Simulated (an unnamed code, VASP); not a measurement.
# Bi in two plane-wave programs, part 2 of 2

Wanted: the spread between two codes on one cell, functional and k mesh. The cell is taken from a series of runs on this material, whose earlier steps may have relaxed, scaled, displaced or heated it; both programs get it as it stands.

VASP 6.6.1 and the unnamed code.

So far: Set-up; the unnamed code: zone-centre phonons, PBE.

## 3. VASP: zone-centre phonons, PBE

Level of this step: PBE; plane waves and PAW (Bi_d) (VASP).

The same cell, functional and mesh now go to VASP, with its own data sets.

Lines of VASP's logs that name or quote its potential files are left out.

Input file INCAR:

```
SYSTEM = Bi
PREC = Accurate
ENCUT = 500
EDIFF = 1E-08
NELM = 120
ISMEAR = 0
SIGMA = 0.01
LREAL = .FALSE.
ALGO = Normal
GGA = PE
NBANDS = 21
LORBIT = 11
LWAVE = .FALSE.
LCHARG = .FALSE.
ISIF = 2
IBRION = 8
LEPSILON = .TRUE.
LASPH = .TRUE.
GGA_COMPAT = .FALSE.
EFERMI = MIDGAP
NELMDL = -8
KPAR = 2
```

Input file POSCAR:

```
Bi
1.0
    4.3403233605      0.0000000000      0.0000000000
   -2.1701616802      3.7588302908      0.0000000000
    0.0000000000      0.0000000000     27.2600000000
Bi
2
Direct
    0.3333333334      0.6666666668      0.3984945174
    0.6666666668      0.3333333334      0.3351811979
```

Input file KPOINTS:

```
Automatic mesh
0
Gamma
9 9 1
0 0 0
```

PAW data sets: Bi_d (PBE family, release 64).

Launch:

```console
> mpirun -np 2 vasp_std
```

Numbers of over 12 decimals in the logs are rounded to 6 here.

The log of the run:

```text
[banner, memory and clock lines left out]
running    2 mpi-ranks, on    1 nodes
 distrk:  each k-point on    1 cores,    2 groups
 distr:  one band on    1 cores,    1 groups

 POSCAR found type information on POSCAR Bi
 POSCAR found :  1 types and       2 ions
 LDA part: xc-table for (Slater+PW92), standard interpolation
 POSCAR, INCAR and KPOINTS ok, starting setup
 FFT: planning ... GRIDC
 FFT: planning ... GRID_SOFT
 FFT: planning ... GRID
 WAVECAR not read
 entering main loop
       N       E                     dE             d eps       ncg     rms          rms(c)
DAV:   1     0.203984771129E+03    0.20398E+03   -0.13256E+04   720   0.101E+03
DAV:   2     0.807880412180E+01   -0.19591E+03   -0.19285E+03   587   0.285E+02
DAV:   3    -0.707364646866E+01   -0.15152E+02   -0.15089E+02   605   0.975E+01
DAV:   4    -0.759219664366E+01   -0.51855E+00   -0.51835E+00   641   0.189E+01
DAV:   5    -0.760962195865E+01   -0.17425E-01   -0.17425E-01   711   0.347E+00
DAV:   6    -0.761028717072E+01   -0.66521E-03   -0.66521E-03   760   0.574E-01
DAV:   7    -0.761030481731E+01   -0.17647E-04   -0.17646E-04   735   0.741E-02
DAV:   8    -0.761030544069E+01   -0.62338E-06   -0.62327E-06   773   0.118E-02    0.146E+00
DAV:   9    -0.757774928173E+01    0.32556E-01   -0.19376E-02   579   0.103E+00    0.898E-01
DAV:  10    -0.755216744596E+01    0.25582E-01   -0.58009E-02   577   0.160E+00    0.150E-01
DAV:  11    -0.755142578048E+01    0.74167E-03   -0.49954E-03   596   0.442E-01    0.377E-02
DAV:  12    -0.755120849578E+01    0.21728E-03   -0.32922E-04   587   0.117E-01    0.262E-02
DAV:  13    -0.755110494193E+01    0.10355E-03   -0.48691E-04   571   0.113E-01    0.141E-02
DAV:  14    -0.755119071978E+01   -0.85778E-04   -0.47035E-05   651   0.338E-02    0.963E-03
[...]
DAV:  20    -0.755165763331E+01   -0.12991E-04   -0.37877E-07   453   0.208E-03    0.450E-04
DAV:  21    -0.755166583662E+01   -0.82033E-05   -0.23737E-07   456   0.147E-03    0.233E-04
DAV:  22    -0.755166824038E+01   -0.24038E-05   -0.58939E-08   438   0.958E-04    0.980E-05
DAV:  23    -0.755166921007E+01   -0.96970E-06   -0.30547E-08   443   0.609E-04    0.463E-05
DAV:  24    -0.755166935237E+01   -0.14230E-06    0.40934E-10   461   0.340E-04    0.479E-05
DAV:  25    -0.755166940265E+01   -0.50283E-07    0.21122E-09   403   0.132E-04    0.143E-05
DAV:  26    -0.755166942039E+01   -0.17735E-07    0.25440E-09   423   0.822E-05    0.962E-06
DAV:  27    -0.755166942540E+01   -0.50118E-08    0.26395E-09   376   0.596E-05
   1 F= -.75516694E+01 E0= -.75516694E+01  d E =0.000000E+00
 Linear response reoptimize wavefunctions to high precision
DAV:   1    -0.755166942688E+01   -0.14825E-08    0.27324E-09   369   0.274E-05
DAV:   2    -0.755166942685E+01    0.32742E-10    0.27537E-09   377   0.132E-05
DAV:   3    -0.755166942689E+01   -0.40018E-10    0.27357E-09   367   0.668E-06
 Linear response G [H, r] |phi>, progress :
  Direction:   1
       N       E                     dE             d eps       ncg     rms
RMM:   1    -0.689752396821E+02   -0.68975E+02    0.15636E+03   550   0.283E+02
RMM:   2    -0.107028487949E+03   -0.38053E+02   -0.54522E+01   918   0.444E+01
RMM:   3    -0.107345484469E+03   -0.31700E+00   -0.22701E+00   982   0.111E+01
RMM:   4    -0.107380720974E+03   -0.35237E-01   -0.20696E-01  1005   0.320E+00
RMM:   5    -0.107384959629E+03   -0.42387E-02   -0.21566E-02   976   0.944E-01
RMM:   6    -0.107385294075E+03   -0.33445E-03   -0.42094E-03   984   0.371E-01
RMM:   7    -0.107385368081E+03   -0.74005E-04   -0.10460E-03   988   0.157E-01
RMM:   8    -0.107385407874E+03   -0.39793E-04   -0.14597E-04   995   0.627E-02
RMM:   9    -0.107385446985E+03   -0.39111E-04   -0.20043E-03  1017   0.290E-02
RMM:  10    -0.107385313997E+03    0.13299E-03    0.64346E-03  1017   0.153E-02
RMM:  11    -0.107385368577E+03   -0.54579E-04    0.50265E-03  1033   0.746E-03
RMM:  12    -0.107385388503E+03   -0.19926E-04    0.27067E-04   969   0.280E-03
RMM:  13    -0.107385375204E+03    0.13299E-04    0.76268E-04   813   0.104E-03
RMM:  14    -0.107385380515E+03   -0.53108E-05    0.12101E-04   733   0.526E-04
RMM:  15    -0.107385383122E+03   -0.26073E-05    0.10042E-04   652   0.309E-04
RMM:  16    -0.107385382743E+03    0.37942E-06    0.54643E-05   603   0.186E-04
RMM:  17    -0.107385384032E+03   -0.12889E-05    0.15902E-05   561   0.124E-04
RMM:  18    -0.107385382984E+03    0.10478E-05    0.14785E-05   554   0.964E-05
RMM:  19    -0.107385383202E+03   -0.21844E-06    0.40344E-06   519   0.707E-05
[...]
Linear response to external field, progress :
  Direction:   1
       N       E                     dE             d eps       ncg     rms          rms(c)
RMM:   1    -0.459632218940E+01   -0.45963E+01   -0.21233E+01  1750   0.757E+00
RMM:   2    -0.113234011526E+02   -0.67271E+01   -0.35578E-01  1977   0.201E+00    0.379E+00
RMM:   3    -0.111677782235E+02    0.15562E+00   -0.79552E-02  1848   0.291E+00    0.219E+00
RMM:   4    -0.115572952833E+02   -0.38952E+00   -0.28727E-01  1881   0.393E+00    0.366E-01
RMM:   5    -0.116636889054E+02   -0.10639E+00   -0.22691E-02  1915   0.104E+00    0.760E-02
RMM:   6    -0.116886470161E+02   -0.24958E-01   -0.30473E-03  1952   0.342E-01    0.455E-02
RMM:   7    -0.117016574609E+02   -0.13010E-01   -0.59806E-04  1881   0.144E-01    0.797E-03
[...]
change of polarisation eV/A/(eV/A) component  2 :    -2.504    22.026    -0.000
 dielectric tensor                  component  2 :    -1.019     9.962    -0.000
 Linear response to external field, progress :
  Direction:   3
       N       E                     dE             d eps       ncg     rms          rms(c)
RMM:   1    -0.138516385871E+01   -0.13852E+01   -0.19494E+00   837   0.663E+00
RMM:   2    -0.172027398686E+01   -0.33511E+00   -0.15991E-01   956   0.175E+00    0.316E+00
RMM:   3    -0.449482791671E+00    0.12708E+01   -0.22863E+00   946   0.657E+00    0.134E+00
RMM:   4    -0.347089529010E+00    0.10239E+00   -0.61646E-01   758   0.369E+00    0.469E-01
RMM:   5    -0.287884777296E+00    0.59205E-01   -0.14819E-01   793   0.213E+00    0.217E-01
RMM:   6    -0.278296794935E+00    0.95880E-02   -0.25899E-02   945   0.675E-01    0.102E-01
RMM:   7    -0.277057876160E+00    0.12389E-02   -0.52737E-03   985   0.287E-01    0.589E-02
RMM:   8    -0.276339897871E+00    0.71798E-03   -0.20909E-03   869   0.181E-01    0.244E-02
RMM:   9    -0.276704763027E+00   -0.36487E-03   -0.19730E-04   838   0.108E-01    0.161E-02
RMM:  10    -0.277293347015E+00   -0.58858E-03   -0.83200E-04   951   0.646E-02    0.988E-03
RMM:  11    -0.277499015086E+00   -0.20567E-03   -0.47040E-05   975   0.226E-02    0.693E-03
RMM:  12    -0.277966848044E+00   -0.46783E-03   -0.18383E-04   965   0.289E-02    0.274E-03
RMM:  13    -0.278002192950E+00   -0.35345E-04    0.16825E-05   876   0.120E-02    0.269E-03
RMM:  14    -0.278019289981E+00   -0.17097E-04   -0.64917E-06   851   0.100E-02    0.723E-04
RMM:  15    -0.278027171692E+00   -0.78817E-05   -0.13809E-06   959   0.409E-03    0.625E-04
RMM:  16    -0.278003394905E+00    0.23777E-04   -0.22313E-05   855   0.389E-03    0.255E-04
RMM:  17    -0.277993584708E+00    0.98102E-05    0.46723E-06   984   0.121E-03    0.129E-04
RMM:  18    -0.277988950939E+00    0.46338E-05   -0.23337E-06   966   0.709E-04    0.649E-05
RMM:  19    -0.277988000082E+00    0.95086E-06    0.33688E-06   926   0.487E-04    0.711E-05
RMM:  20    -0.277989507347E+00   -0.15073E-05   -0.20074E-06   874   0.574E-04    0.313E-05
RMM:  21    -0.277988853717E+00    0.65363E-06    0.18643E-06   906   0.213E-04    0.208E-05
RMM:  22    -0.277988685852E+00    0.16786E-06   -0.98933E-07   795   0.141E-04    0.731E-06
 change of polarisation eV/A/(eV/A) component  3 :    -0.066     0.006     0.520
 dielectric tensor                  component  3 :    -0.027     0.003     1.212
 Linear response DOF=           2
 Linear response progress:
  Degree of freedom:   1/  2
       N       E                     dE             d eps       ncg     rms          rms(c)
RMM:   1    -0.324605833991E+00   -0.32461E+00    0.21274E-01  2296   0.843E+00
RMM:   2    -0.333020753323E+00   -0.84149E-02   -0.23385E-02  2948   0.116E+00    0.407E-02
RMM:   3    -0.333207790387E+00   -0.18704E-03   -0.18038E-03  3126   0.326E-01    0.253E-02
RMM:   4    -0.333093103846E+00    0.11469E-03   -0.13940E-04  3160   0.105E-01    0.577E-03
RMM:   5    -0.333117251171E+00   -0.24147E-04   -0.95675E-06  3111   0.310E-02    0.245E-03
RMM:   6    -0.333137588270E+00   -0.20337E-04   -0.70910E-07  3305   0.143E-02    0.877E-04
RMM:   7    -0.333142061379E+00   -0.44731E-05    0.20552E-06  3356   0.576E-03    0.524E-04
RMM:   8    -0.333143988336E+00   -0.19270E-05    0.18510E-06  3338   0.266E-03    0.173E-04
RMM:   9    -0.333141832006E+00    0.21563E-05    0.13448E-06  3374   0.821E-04    0.546E-05
RMM:  10    -0.333141313640E+00    0.51837E-06    0.67512E-07  3418   0.333E-04    0.202E-05
RMM:  11    -0.333141545259E+00   -0.23162E-06   -0.12856E-07  3334   0.161E-04    0.763E-06
RMM:  12    -0.333141636409E+00   -0.91149E-07   -0.88310E-08  3364   0.887E-05    0.333E-06
RMM:  13    -0.333141655836E+00   -0.19428E-07   -0.53634E-08  3369   0.519E-05    0.156E-06
RMM:  14    -0.333141671201E+00   -0.15365E-07    0.11001E-07  3264   0.309E-05    0.959E-07
RMM:  15    -0.333141725170E+00   -0.53969E-07   -0.19427E-07  3198   0.184E-05    0.449E-07
RMM:  16    -0.333141707062E+00    0.18108E-07    0.75909E-09  2712   0.101E-05    0.251E-07
RMM:  17    -0.333141710438E+00   -0.33760E-08    0.39608E-10  2407   0.603E-06    0.896E-08
 first order change of Fermi-energy  -0.79813E+00
 force on displaced ion       1 direction 1 :  -4.836  -0.000  -0.000
 Born effective charge ion    1 direction 1 :  -0.251  -0.001  -0.000
 Linear response progress:
  Degree of freedom:   2/  2
       N       E                     dE             d eps       ncg     rms          rms(c)
RMM:   1    -0.361883327560E+00   -0.36188E+00    0.24808E-01   670   0.851E+00
RMM:   2    -0.370869487439E+00   -0.89862E-02   -0.23641E-02   869   0.118E+00    0.552E-02
RMM:   3    -0.370804066918E+00    0.65421E-04   -0.18265E-03   913   0.342E-01    0.321E-02
RMM:   4    -0.370568715287E+00    0.23535E-03   -0.24330E-04   921   0.132E-01    0.121E-02
RMM:   5    -0.370554815459E+00    0.13900E-04   -0.35004E-05   966   0.472E-02    0.554E-03
RMM:   6    -0.370600820898E+00   -0.46005E-04   -0.56620E-06   961   0.169E-02    0.171E-03
RMM:   7    -0.370619877366E+00   -0.19056E-04   -0.14119E-06   985   0.758E-03    0.922E-04
RMM:   8    -0.370636050446E+00   -0.16173E-04   -0.55032E-07   820   0.424E-03    0.421E-04
RMM:   9    -0.370644486863E+00   -0.84364E-05   -0.27397E-07   928   0.251E-03    0.297E-04
RMM:  10    -0.370649569750E+00   -0.50829E-05   -0.23393E-07   862   0.145E-03    0.146E-04
RMM:  11    -0.370651803901E+00   -0.22342E-05   -0.14774E-07   977   0.904E-04    0.936E-05
RMM:  12    -0.370652949627E+00   -0.11457E-05   -0.15659E-07   849   0.606E-04    0.461E-05
RMM:  13    -0.370653298733E+00   -0.34911E-06   -0.33686E-08  1014   0.358E-04    0.348E-05
RMM:  14    -0.370653410966E+00   -0.11223E-06    0.13436E-07   885   0.241E-04    0.271E-05
RMM:  15    -0.370653605840E+00   -0.19487E-06   -0.57390E-08   883   0.108E-04    0.147E-05
RMM:  16    -0.370653845865E+00   -0.24002E-06   -0.80262E-08   978   0.973E-05    0.589E-06
RMM:  17    -0.370653866074E+00   -0.20209E-07    0.32189E-08   992   0.465E-05    0.364E-06
RMM:  18    -0.370653868159E+00   -0.20853E-08   -0.36050E-08   987   0.374E-05    0.270E-06
 first order change of Fermi-energy   0.24399E+01
 force on displaced ion       1 direction 3 :   0.000  -0.000  -7.582
 Born effective charge ion    1 direction 3 :   0.000  -0.000  -0.000
 Born effective charges drift removed
 Linear response finished
```

From OUTCAR (step 3):

```text
ion  position               nearest neighbor table
   1  0.333  0.667  0.398-   2 3.04   2 3.04   2 3.04
   2  0.667  0.333  0.335-   1 3.04   1 3.04   1 3.04

  LATTYP: Found a hexagonal cell.
 ALAT       =     4.3403233605
 C/A-ratio  =     6.2806380391

 Subroutine GETGRP returns: Found 12 space group operations
 (whereof  6 operations were pure point group operations)

The static configuration has the point symmetry C_3v.
 The point group associated with its full space group is D_3d.

 Found     12 irreducible k-points:

   k-points           NKPTS =     12   k-points in BZ     NKDIM =     12   number of bands    NBANDS=     21

   dimension x,y,z NGX =    32 NGY =   32 NGZ =  200
   dimension x,y,z NGXF=    64 NGYF=   64 NGZF=  400

   ENCUT  =  500.0 eV  36.75 Ry    6.06 a.u.   7.91  7.91 49.70*2*pi/ulx,y,z

   NELECT =      30.0000    total number of electrons

 k-points in reciprocal lattice and weights: Automatic mesh
   0.00000000  0.00000000  0.00000000       0.012
   0.11111111 -0.00000000  0.00000000       0.074
   0.22222222 -0.00000000  0.00000000       0.074
   0.33333333  0.00000000  0.00000000       0.074
   0.44444444 -0.00000000  0.00000000       0.074
   0.11111111  0.11111111  0.00000000       0.074
   0.22222222  0.11111111  0.00000000       0.148
   0.33333333  0.11111111  0.00000000       0.148
   0.44444444  0.11111111  0.00000000       0.074
   0.22222222  0.22222222  0.00000000       0.074
   0.33333333  0.22222222  0.00000000       0.148
   0.33333333  0.33333333  0.00000000       0.025

 average (electrostatic) potential at core
       1-113.0988       2-113.0988

  Total       -0.0185849     -0.0185849      0.0015390     -0.0000000      0.0000000     -0.0000000
  in kB       -0.0669532     -0.0669532      0.0055444     -0.0000000      0.0000000     -0.0000000
  external PRESSURE =      -0.0427873 kB  Pullay stress =       0.0000000 kB

  energy-cutoff  :      500.00
  volume of cell :      444.73
      direct lattice vectors                 reciprocal lattice vectors
     4.340323361  0.000000000  0.000000000     0.230397580  0.133020105  0.000000000
    -2.170161680  3.758830291  0.000000000     0.000000000  0.266040210  0.000000000
     0.000000000  0.000000000 27.260000000     0.000000000  0.000000000  0.036683786

 POSITION                                       TOTAL-FORCE (eV/Angst)
 -----------------------------------------------------------------------------------
      0.00000      2.50589     10.86296         0.000000     -0.000000      0.016966
      2.17016      1.25294      9.13704        -0.000000      0.000000     -0.016966
 -----------------------------------------------------------------------------------
    total drift:                               -0.000000     -0.000001      0.000149

 MACROSCOPIC STATIC DIELECTRIC TENSOR (including local field effects in DFT)
 ------------------------------------------------------
           9.962065     0.000000    -0.000000
           0.000000     9.962065     0.000000
          -0.000000     0.000000     1.211534
 ------------------------------------------------------

 PIEZOELECTRIC TENSOR (including local field effects)  for field in x, y, z        (C/m^2)
          XX          YY          ZZ          XY          YZ          ZX
  --------------------------------------------------------------------------------
  x     0.00000    -0.00000     0.00000     0.00000     0.00000     0.00000
  y    -0.00000     0.00000     0.00000    -0.00000     0.00000     0.00000
  z     0.00000    -0.00000     0.00000     0.00000     0.00000     0.00000

 BORN EFFECTIVE CHARGES (including local field effects) (in |e|, cummulative output)
 ---------------------------------------------------------------------------------
 ion    1
    1     0.00000     0.00000     0.00000
    2     0.00000    -0.00000     0.00000
    3     0.00000     0.00000     0.00000
 ion    2
    1    -0.00000     0.00000     0.00000
    2     0.00000     0.00000     0.00000
    3     0.00000     0.00000     0.00000

 Eigenvectors and eigenvalues of the dynamical matrix
 ----------------------------------------------------

   1 f  =    4.211199 THz    26.459744 2PiTHz  140.470478 cm-1    17.416112 meV
             X         Y         Z           dx          dy          dz
      0.000000  2.505887 10.862961    -0.000000    0.000000    0.707107
      2.170162  1.252943  9.137039     0.000000    0.000000   -0.707107

   2 f  =    3.363260 THz    21.131986 2PiTHz  112.186281 cm-1    13.909320 meV
             X         Y         Z           dx          dy          dz
      0.000000  2.505887 10.862961     0.620397    0.339275    0.000000
      2.170162  1.252943  9.137039    -0.620397   -0.339275    0.000000

   3 f  =    3.363260 THz    21.131986 2PiTHz  112.186281 cm-1    13.909320 meV
             X         Y         Z           dx          dy          dz
      0.000000  2.505887 10.862961     0.339275   -0.620397    0.000000
      2.170162  1.252943  9.137039    -0.339275    0.620397    0.000000

   4 f  =    0.000000 THz     0.000000 2PiTHz    0.000001 cm-1     0.000000 meV
             X         Y         Z           dx          dy          dz
      0.000000  2.505887 10.862961    -0.000002    0.707107   -0.000000
      2.170162  1.252943  9.137039    -0.000002    0.707107    0.000000

   5 f  =    0.000000 THz     0.000000 2PiTHz    0.000000 cm-1     0.000000 meV
             X         Y         Z           dx          dy          dz
      0.000000  2.505887 10.862961    -0.000000    0.000000    0.707107
      2.170162  1.252943  9.137039     0.000000    0.000000    0.707107

   6 f/i=    0.000000 THz     0.000000 2PiTHz    0.000000 cm-1     0.000000 meV
             X         Y         Z           dx          dy          dz
      0.000000  2.505887 10.862961     0.707107    0.000002    0.000000
      2.170162  1.252943  9.137039     0.707107    0.000002    0.000000

 MACROSCOPIC STATIC DIELECTRIC TENSOR IONIC CONTRIBUTION
 ------------------------------------------------------
           0.000000     0.000000     0.000000
           0.000000     0.000000     0.000000
           0.000000     0.000000     0.000000
 ------------------------------------------------------

 ELASTIC MODULI CONTR FROM IONIC RELAXATION (kBar)
 Direction    XX          YY          ZZ          XY          YZ          ZX
 --------------------------------------------------------------------------------
 XX         -29.5698    -11.1325    -40.1543     -0.0000    -20.7202     -0.0000
 YY         -11.1325    -29.5698    -40.1543     -0.0000     20.7202      0.0000
 ZZ         -40.1543    -40.1543    -79.2273     -0.0000      0.0000      0.0000
 XY          -0.0000     -0.0000     -0.0000     -9.2186      0.0000    -21.4462
 YZ         -20.7202     20.7202      0.0000      0.0000    -46.5715     -0.0000
 ZX          -0.0000      0.0000      0.0000    -21.4462     -0.0000    -49.8924
 --------------------------------------------------------------------------------

 PIEZOELECTRIC TENSOR IONIC CONTR  for field in x, y, z        (C/m^2)
          XX          YY          ZZ          XY          YZ          ZX
  --------------------------------------------------------------------------------
  x    -0.00000     0.00000     0.00000    -0.00000    -0.00000    -0.00000
  y     0.00000    -0.00000    -0.00000    -0.00000     0.00000    -0.00000
  z     0.00000     0.00000     0.00000     0.00000     0.00000     0.00000
```

With a direct gap this small, the dielectric response converges slowly with the mesh, so tensor and charges are uncertain; a mesh that holds the point of the least gap tends to give too large a tensor.

## 4. Side by side

Known differences besides the potentials themselves: fixed occupations in the unnamed code, narrow Gaussian smearing in VASP; the unnamed code cuts the interaction across the vacuum, VASP repeats the sheet without a dipole correction; VASP's response is taken on the typed mesh, the unnamed code refines its own for the field response alone; the cutoff is 420 eV in the unnamed code and 500 eV in VASP. Total energies have different zeros and are not compared.

Compared:

| quantity | unnamed code | VASP | difference |
| --- | --- | --- | --- |
| optical mode 1 to 2 (cm⁻¹) | 111.8 | 112.2 | -0.35 % |
| optical mode 3 (cm⁻¹) | 139.7 | 140.5 | -0.54 % |

Not compared: the dielectric constant (it scales with the vacuum, whose height the programs need not share). Modes are paired by rising frequency, not by their patterns, so a pair may set unlike modes beside each other; they are those without the splitting of longitudinal modes. Where the cell holds vacuum, a pressure given here is an average over it and none of the material.

## 5. Results

```
r.m.s. difference of the optical zone-centre modes, each program's sorted by frequency (zone-centre phonons, PBE) : 0.55 cm⁻¹
difference in optical mode 3 (zone-centre phonons, PBE)                                                           : -0.5 %
```

In words: The r.m.s. difference of the optical zone-centre modes, each program's sorted by frequency is 0.55 cm⁻¹ (zone-centre phonons, PBE). Among the rows given in per cent, the largest difference of the zone-centre phonons, PBE pair is in optical mode 3, -0.5 %. Such differences can come from data sets, numerical settings and the points named under the comparisons, not from the functional's error against experiment.

[Lines on the potential files, build, host, timing and source positions are cut from VASP's logs without a mark.]

[Logs are printed without paths, hosts, clocks, repeated set-up lines and the standing remarks that a program may print on its own settings, such as how far it seeks lower states.]

[Hosts, paths, dates, database ids (printed as entryN), source tags and the programs' standing remarks are cut or masked in the printed files.]

[VASP runs that did not converge can be left out without a line of their own.]
